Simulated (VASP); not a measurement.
Wanted: the native input for a VASP 6.6.1 run.

| Item | Value |
| --- | --- |
| Task | single point |
| Functional | revPBE |
| Potentials or basis | VASP PAW PBE potentials, release 64 (Si) |
| Cutoff | 520 eV |
| k mesh | 15 × 15 × 8 |
| Occupations | fermi-dirac, width 0.1 eV |
| Spin | no spin polarisation |
| Dipole correction | no |
| Further INCAR settings | ALGO = Normal; EDIFF = 1e-07; NBANDS = 11 |

The structure of Si lies in POSCAR:

```
Si
1.0
    2.7097889313      0.0000000000      0.0000000000
   -1.3548944657      2.3467460534      0.0000000000
    0.0000000000      0.0000000000      4.5669492926
Si
2
Direct
    0.3333333333      0.6666666667      0.2500000000
    0.6666666667      0.3333333333      0.7500000000
```

One way to write it, as run:

INCAR

```
PREC = Accurate ; ENCUT = 520
EDIFF = 1E-7 ; ISMEAR = -1
SIGMA = 0.1 ; LREAL = F
LASPH = T ; NELM = 100
ALGO = Normal ; ISIF = 2
LWAVE = F ; LCHARG = F
GGA = RE ; NBANDS = 11
```

KPOINTS

```
Automatic mesh
0
Gamma
  15 15 8
```

Potentials or basis: VASP PAW PBE potentials, release 64 (Si).

Command:

```bash
$ cat potpaw_PBE.64/Si/POTCAR > POTCAR
$ mpirun -np 1 vasp_std > vasp.out
```

Results of the run:

```
Pressure               : -0.6 GPa
Band gap on the k mesh : zero (band 4 reaches 18.84 eV, above the bottom of band 5 at 6.62 eV)
```

Caveat: the PAW data sets were made with another functional, which shifts forces and pressure a little.

Run time: 17 s on 1 thread of AMD EPYC 9R45 96-Core Processor (Zen 5), on a shared host, peak memory 0.12 GiB.
